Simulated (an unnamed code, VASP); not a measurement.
# SnPtSeS3 (1T-PtSSe under 1T-SnS2, AC) in two plane-wave programs, part 2 of 2

Aim: how closely do two programs agree when they are given the same cell, functional and k mesh? Of the first pair: The structure shown is the start of the unnamed-code relaxation below; VASP solves that cell, so the two are compared at the walk's first step.

VASP 6.6.1 and the unnamed code.

So far: The starting structure; the unnamed code: relaxation, PBE with D3(BJ); VASP: single point, PBE with D3(BJ), start cell, pair 1.

### 3. VASP: single point, PBE with D3(BJ), start cell, pair 1 (continued)

Level of this step: PBE with D3(BJ); plane waves and PAW (Se, Pt, S, Sn_d) (VASP).

Numbers of over 12 decimals in the logs are rounded to 6 here.

From OUTCAR (step 3):

```text
ion  position               nearest neighbor table
   1  0.667  0.333  0.423-   2 2.45   2 2.45   2 2.45
   2  1.000  1.000  0.450-   3 2.31   3 2.31   3 2.31   1 2.45   1 2.45   1 2.45
   3  0.333  0.667  0.470-   2 2.31   2 2.31   2 2.31
   4  0.333  0.667  0.537-   6 2.31   6 2.31   6 2.31
   5  1.000  1.000  0.577-   6 2.31   6 2.31   6 2.31
   6  0.667  0.333  0.557-   5 2.31   4 2.31   5 2.31   4 2.31   5 2.31   4 2.31

  LATTYP: Found a hexagonal cell.
 ALAT       =     3.6800000000
 C/A-ratio  =    12.1841233696

 Subroutine GETGRP returns: Found  6 space group operations
 (whereof  6 operations were pure point group operations)

The static configuration has the point symmetry C_3v.

 Found     19 irreducible k-points:

   k-points           NKPTS =     19   k-points in BZ     NKDIM =     19   number of bands    NBANDS=     30

   dimension x,y,z NGX =    24 NGY =   24 NGZ =  294
   dimension x,y,z NGXF=    48 NGYF=   48 NGZF=  588

   ENCUT  =  400.0 eV  29.40 Ry    5.42 a.u.   6.00  6.00 73.12*2*pi/ulx,y,z

   NELECT =      48.0000    total number of electrons

 k-points in reciprocal lattice and weights: Automatic mesh
   0.00000000  0.00000000  0.00000000       0.007
   0.08333333  0.00000000  0.00000000       0.042
   0.16666667 -0.00000000  0.00000000       0.042
   0.25000000  0.00000000  0.00000000       0.042
   0.33333333 -0.00000000  0.00000000       0.042
   0.41666667 -0.00000000  0.00000000       0.042
   0.50000000  0.00000000  0.00000000       0.021
   0.08333333  0.08333333  0.00000000       0.042
   0.16666667  0.08333333  0.00000000       0.083
[...]
0.33333333  0.25000000  0.00000000       0.083
   0.33333333  0.33333333  0.00000000       0.014

 dipolmoment           0.000000      0.000000      0.027056 electrons x Angstroem

 average (electrostatic) potential at core
       1 -61.3417       2 -77.5904       3 -94.6474       4 -93.9655       5 -93.9157
       6-109.8686

 E-fermi :  -1.9203

 k-point     1 :       0.0000    0.0000    0.0000
  band No.  band energies     occupation
    ...
     20      -4.5683      2.00000
     21      -4.1979      2.00000
     22      -3.5460      2.00000
     23      -3.5460      2.00000
     24      -3.1734      2.00000
     25      -1.1861      0.00000
     26       0.3080      0.00000
     27       0.3080      0.00000
     28       0.5637      0.00000
     29       1.5681      0.00000
    ...

 k-point     2 :       0.0833    0.0000    0.0000
  band No.  band energies     occupation
    ...
     20      -4.4559      2.00000
     21      -4.1225      2.00000
     22      -3.6766      2.00000
     23      -3.5526      2.00000
     24      -2.8159      2.00000
     25      -0.7478      0.00000
     26      -0.2239      0.00000
     27       0.1539      0.00000
     28       0.6815      0.00000
     29       1.4663      0.00000
    ...

 k-point     3 :       0.1667   -0.0000    0.0000
  band No.  band energies     occupation
    ...
     20      -4.2019      2.00000
     21      -3.7341      2.00000
     22      -3.6653      2.00000
     23      -3.6142      2.00000
     24      -2.4551      1.99995
     25      -1.1008      0.00000
     26      -0.2314      0.00000
     27      -0.1017      0.00000
     28       0.7910      0.00000
     29       1.9262      0.00000
    ...

 Edisp (eV)   -2.01250

  Total      23.87832    23.87831    17.59195     0.00000     0.00000     0.00000
  in kB      72.75218    72.75216    53.59894     0.00000     0.00000     0.00000
  external pressure =       66.37 kB  Pullay stress =        0.00 kB

  energy-cutoff  :      400.00
  volume of cell :      525.86
      direct lattice vectors                 reciprocal lattice vectors
     3.680000000  0.000000000  0.000000000     0.271739130  0.156888684  0.000000000
    -1.840000000  3.186973000  0.000000000     0.000000000  0.313777368  0.000000000
     0.000000000  0.000000000 44.837574000     0.000000000  0.000000000  0.022302723

 POSITION                                       TOTAL-FORCE (eV/Angst)
 -----------------------------------------------------------------------------------
      1.84000      1.06232     18.95000         0.000000     -0.000000     -1.489492
      1.84000      3.18697     20.17798        -0.000000     -0.000000     -1.697784
      0.00000      2.12465     21.07241         0.000000      0.000000      2.672053
      0.00000      2.12465     24.07241        -0.000000      0.000000     -5.790734
      1.84000      3.18697     25.88757         0.000000      0.000000      6.278196
      1.84000      1.06232     24.97999         0.000000      0.000000      0.027761
 -----------------------------------------------------------------------------------
    total drift:                               -0.000001      0.000720     -0.000100

  FREE ENERGIE OF THE ION-ELECTRON SYSTEM (eV)
  ---------------------------------------------------
  free  energy   TOTEN  =       -25.3918517117 eV

  energy  without entropy=      -25.3917398966  energy(sigma->0) =      -25.39179580

 vacuum level on the upper side and lower side of the slab         2.884         2.467

 total charge
# of ion       s       p       d       tot
------------------------------------------
    1        1.486   2.290   0.073   3.848
    2        0.731   0.869   8.090   9.690
    3        1.361   2.324   0.000   3.684
    4        1.365   2.538   0.000   3.903
    5        1.362   2.542   0.000   3.904
    6        1.030   1.432  10.394  12.857
--------------------------------------------------
tot          7.334  11.995  18.558  37.887

[... 3 further parts left out ...]
```

### 4. Differences

Known differences besides the potentials themselves: the unnamed code cuts the interaction across the vacuum, VASP repeats the sheet with a dipole correction (LDIPOL); the data sets hold 66 valence electrons in the unnamed code (on its default PAW (the set named soft_2) files) and 48 in VASP; the cutoff is 420 eV in the unnamed code and 400 eV in VASP. Total energies have different zeros and are not compared.

Forces (eV/Å; atoms numbered as in POSCAR):

```
atom       unnamed x, y, z          VASP x, y, z
 Se1  0.000, 0.000, -1.491  0.000, 0.000, -1.489
 Pt2  0.000, 0.000, -1.720  0.000, 0.000, -1.698
  S3   0.000, 0.000, 2.700   0.000, 0.000, 2.672
  S4  0.000, 0.000, -5.819  0.000, 0.000, -5.791
  S5   0.000, 0.000, 6.303   0.000, 0.000, 6.278
 Sn6   0.000, 0.000, 0.027   0.000, 0.000, 0.028
```

The forces differ by 12 meV/Å r.m.s., which is 0.6 % of the r.m.s. force of 2.175 eV/Å (both taken over all components). Where the cell holds vacuum, a pressure given here is an average over it and none of the material.

### 5. The unnamed code: relaxation, PBE with D3(BJ)

This run makes the geometry at which the two programs are then compared.

The structure compared here is the end of the unnamed-code relaxation.

This is the run of step 2 again, met here at its other cell.

### 6. VASP: single point, PBE with D3(BJ), relaxed cell, pair 2

The same cell, functional, mesh and smearing now go to VASP, with its own data sets.

INCAR

```
SYSTEM = SnPtSeS3
PREC = Accurate
ENCUT = 400
EDIFF = 1E-06
NELM = 120
ISMEAR = -1
SIGMA = 0.05
LREAL = .FALSE.
ALGO = Normal
GGA = PE
IVDW = 12
NBANDS = 30
LASPH = .TRUE.
LORBIT = 11
LWAVE = .FALSE.
LCHARG = .FALSE.
ISIF = 2
LDIPOL = .TRUE.
IDIPOL = 3
DIPOL = 0.5 0.5 0.502
LVHAR = .TRUE.
GGA_COMPAT = .FALSE.
EFERMI = MIDGAP
NELMDL = -8
KPAR = 2
```

POSCAR

```
SnPtSeS3
1.0
    3.6407768574      0.0000000000      0.0000000000
   -1.8203884287      3.1530052480      0.0000000000
    0.0000000000      0.0000000000     44.8375744900
Se Pt S Sn
1 1 3 1
Direct
    0.6666666667      0.3333333333      0.4034618859
    0.0000000000      1.0000000000      0.4333872509
    0.3333333334      0.6666666666      0.4602588720
    0.3333333334      0.6666666666      0.5390078394
    0.0000000000      1.0000000000      0.6055838564
    0.6666666667      0.3333333333      0.5722983281
```

KPOINTS

```
Automatic mesh
0
Gamma
12 12 1
0 0 0
```

PAW data sets: Se, Pt, S and Sn_d (PBE family, release 64).

The run is started by

```
mpirun -np 2 vasp_std
```

Log:

```text
[... set-up lines as in an earlier step ...]
 entering main loop
       N       E                     dE             d eps       ncg     rms          rms(c)
DAV:   1     0.362176517569E+03    0.36218E+03   -0.16124E+04  1308   0.102E+03
DAV:   2     0.205698264829E+02   -0.34161E+03   -0.32998E+03  1558   0.235E+02
DAV:   3    -0.277168947508E+02   -0.48287E+02   -0.47526E+02  1406   0.105E+02
DAV:   4    -0.295739154805E+02   -0.18570E+01   -0.18361E+01  1538   0.250E+01
[...]
DAV:  26    -0.279843834480E+02   -0.17567E-05   -0.34311E-08   834   0.682E-04    0.144E-04
DAV:  27    -0.279843846757E+02   -0.12277E-05   -0.17752E-08   840   0.494E-04    0.901E-05
DAV:  28    -0.279843853804E+02   -0.70467E-06   -0.19070E-08   834   0.365E-04
   1 F= -.29738833E+02 E0= -.29738830E+02  d E =-.642267E-05
```

OUTCAR, selected parts (step 6):

```text
 Edisp (eV)   -1.75445

  Total      -0.13677    -0.13677    -0.11038     0.00000     0.00000     0.00000
  in kB      -0.42574    -0.42574    -0.34358     0.00000     0.00000     0.00000
  external pressure =       -0.40 kB  Pullay stress =        0.00 kB

 POSITION                                       TOTAL-FORCE (eV/Angst)
 -----------------------------------------------------------------------------------
      1.82039      1.05100     18.09025         0.000000     -0.000000     -0.000246
      0.00000      0.00000     19.43203        -0.000000      0.000000      0.030506
      0.00000      2.10200     20.63689        -0.000000     -0.000000     -0.031077
      0.00000      2.10200     24.16780         0.000000     -0.000000      0.008661
      0.00000      0.00000     27.15291        -0.000000     -0.000000     -0.007900
      1.82039      1.05100     25.66047        -0.000000     -0.000000      0.000056
 -----------------------------------------------------------------------------------
    total drift:                               -0.000001     -0.000000     -0.000026

  FREE ENERGIE OF THE ION-ELECTRON SYSTEM (eV)
  ---------------------------------------------------
  free  energy   TOTEN  =       -29.7388332169 eV

  energy  without entropy=      -29.7388267943  energy(sigma->0) =      -29.73883001

[... 1 part as in an earlier step ...]

[... 2 further parts left out ...]
[key lines of the parts left out:]
E-fermi :  -2.5466
```

### 7. Differences

What differs besides the data sets and the points named for the pairs above, as far as they apply: the data sets hold 66 valence electrons in the unnamed code (on its default PAW (the set named soft_2) files) and 48 in VASP. Total energies have different zeros and are not compared.

The two programs side by side:

```
              quantity  unnamed  VASP  difference
gap on the k mesh (eV)   1.003  1.006      -0.002
```

The largest component of a force difference here is 31 meV/Å. A gap on the mesh is an upper bound, since the band edges may lie between its points; neither run holds spin-orbit coupling, which can move the band edges of a compound of Pt. Where the cell holds vacuum, a pressure given here is an average over it and none of the material.

### 8. Summary of results

- r.m.s. force difference (single point, PBE with D3(BJ), start cell, pair 1): 0.57 % of the r.m.s. force
- difference in gap on the k mesh (single point, PBE with D3(BJ), relaxed cell, pair 2): -0.0023 eV
- r.m.s. force difference (single point, PBE with D3(BJ), relaxed cell, pair 2): 9.9 meV/Å

In words: The r.m.s. force difference is 9.9 meV/Å (single point, PBE with D3(BJ), relaxed cell, pair 2), within the 12 meV/Å picked in this series as the mark of a large difference. The data sets hold unlike numbers of valence electrons (66 in the unnamed code and 48 in VASP), so part of the differences may come from the potentials. Such differences can come from data sets, numerical settings and the points named under the comparisons, not from the functional's error against experiment.

[Lines on the potential files, build, host, timing and source positions are cut from VASP's logs without a mark.]

[Logs are printed without paths, hosts, clocks, repeated set-up lines and the standing remarks that a program may print on its own settings, such as how far it seeks lower states.]

[Hosts, paths, dates, database ids (printed as entryN), source tags and the programs' standing remarks are cut or masked in the printed files.]

[VASP runs that did not converge can be left out without a line of their own.]
